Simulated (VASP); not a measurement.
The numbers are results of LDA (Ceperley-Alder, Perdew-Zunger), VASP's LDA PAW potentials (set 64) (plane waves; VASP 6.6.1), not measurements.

A VASP calculation is set up with these files.

**KPOINTS**
```
k-points along high-symmetry lines
10
Line-mode
Reciprocal
  0.000000   0.000000   0.000000 ! GAMMA
  0.000000   0.500000   0.000000 ! X

  0.000000   0.500000   0.000000 ! X
  0.500000   0.500000   0.000000 ! M

  0.500000   0.500000   0.000000 ! M
  0.000000   0.000000   0.000000 ! GAMMA

  0.000000   0.000000   0.000000 ! GAMMA
  0.000000   0.000000   0.500000 ! Z

  0.000000   0.000000   0.500000 ! Z
  0.000000   0.500000   0.500000 ! R

  0.000000   0.500000   0.500000 ! R
  0.500000   0.500000   0.500000 ! A

  0.500000   0.500000   0.500000 ! A
  0.000000   0.000000   0.500000 ! Z

  0.000000   0.500000   0.000000 ! X
  0.000000   0.500000   0.500000 ! R

  0.500000   0.500000   0.000000 ! M
  0.500000   0.500000   0.500000 ! A
```

**INCAR**
```
SYSTEM = BaBrF
PREC = Accurate
ENCUT = 520
EDIFF = 1E-7
NELM = 100
ALGO = Normal
LREAL = .FALSE.
LASPH = .TRUE.
ISMEAR = 0
SIGMA = 0.05
LMAXMIX = 4
LWAVE = .FALSE.
LCHARG = .FALSE.
LORBIT = 11
ICHARG = 11
```

POSCAR:
```
BaBrF
1
    4.4247331315     0.0000000000     0.0000000000
    0.0000000000     4.4247331315     0.0000000000
    0.0000000000     0.0000000000     7.2782732506
Ba Br F
2 2 2
Direct
  0.0000000000   0.5000000000   0.8064840272
  0.5000000000   0.0000000000   0.1935159728
  0.5000000000   0.0000000000   0.6491910803
  0.0000000000   0.5000000000   0.3508089197
  0.5000000000   0.5000000000   0.0000000000
  0.0000000000   0.0000000000   1.0000000000
```

POTCAR, in this order: Ba_sv Br F (LDA.64 set). Program: vasp_std. Read from the step before: CHGCAR.

The run wrote:

OSZICAR:
```
       N       E                     dE             d eps       ncg     rms          rms(c)
DAV:   1     0.348135188380E+03    0.34814E+03   -0.22484E+04  5040   0.153E+03
DAV:   2    -0.959038067542E+01   -0.35773E+03   -0.34847E+03  7684   0.297E+02
DAV:   3    -0.315241575705E+02   -0.21934E+02   -0.21855E+02  5852   0.817E+01
DAV:   4    -0.321412603161E+02   -0.61710E+00   -0.61628E+00  7712   0.117E+01
DAV:   5    -0.321490425542E+02   -0.77822E-02   -0.77787E-02  5744   0.133E+00
DAV:   6    -0.321494133628E+02   -0.37081E-03   -0.37078E-03  7828   0.199E-01
DAV:   7    -0.321494158061E+02   -0.24433E-05   -0.24433E-05  5772   0.211E-02
DAV:   8    -0.321494158708E+02   -0.64620E-07   -0.64599E-07  5568   0.248E-03
   1 F= -.32149416E+02 E0= -.32149416E+02  d E =-.492709E-12
```

File OUTCAR:
```
 val. band max:        0.4282184098   @ k =   0.0000   0.0000   0.0000

 cond. band min:       4.9694824090   @ k =   0.0000   0.0000   0.0000



 k-point     1 :       0.0000    0.0000    0.0000
  band No.  band energies     occupation
      1     -24.5155      2.00000
      2     -24.2896      2.00000
      3     -20.3138      2.00000
      4     -20.3092      2.00000
      5     -12.5640      2.00000
      6     -12.1181      2.00000
      7      -9.8400      2.00000
      8      -9.8400      2.00000
      9      -9.4927      2.00000
     10      -9.4865      2.00000
     11      -9.4865      2.00000
     12      -9.3011      2.00000
     13      -2.8214      2.00000
     14      -2.7063      2.00000
     15      -2.5750      2.00000
     16      -2.5750      2.00000
     17      -2.0602      2.00000
     18      -2.0602      2.00000
     19      -0.9753      2.00000
     20      -0.4810      2.00000
     21      -0.4810      2.00000
     22       0.3824      2.00000
     23       0.4282      2.00000
     24       0.4282      2.00000
     25       4.9695      0.00000
     26       5.7826      0.00000
     27       6.4319      0.00000
     28       6.7882      0.00000

 k-point     2 :       0.0000    0.0556    0.0000
  band No.  band energies     occupation
      1     -24.5121      2.00000
      2     -24.2895      2.00000
      3     -20.3167      2.00000
      4     -20.3120      2.00000
      5     -12.5631      2.00000
      6     -12.1266      2.00000
      7      -9.8356      2.00000
      8      -9.8284      2.00000
      9      -9.4958      2.00000
     10      -9.4871      2.00000
     11      -9.4833      2.00000
     12      -9.3093      2.00000
     13      -2.8179      2.00000
     14      -2.7020      2.00000
     15      -2.5717      2.00000
     16      -2.5714      2.00000
     17      -2.0681      2.00000
     18      -2.0539      2.00000
     19      -0.9605      2.00000
     20      -0.4945      2.00000
     21      -0.4857      2.00000
...
```

The density is held fixed in this step, so its total energy and stress have no physical meaning. Unless said otherwise, spin-orbit coupling is left out, though it shifts the bands of the heavy elements here.

The structure comes from a computed database's BaBrF entry (P4/nmm); how it stands against other phases isn't given here. It was relaxed first, which changed the volume by -8 %.
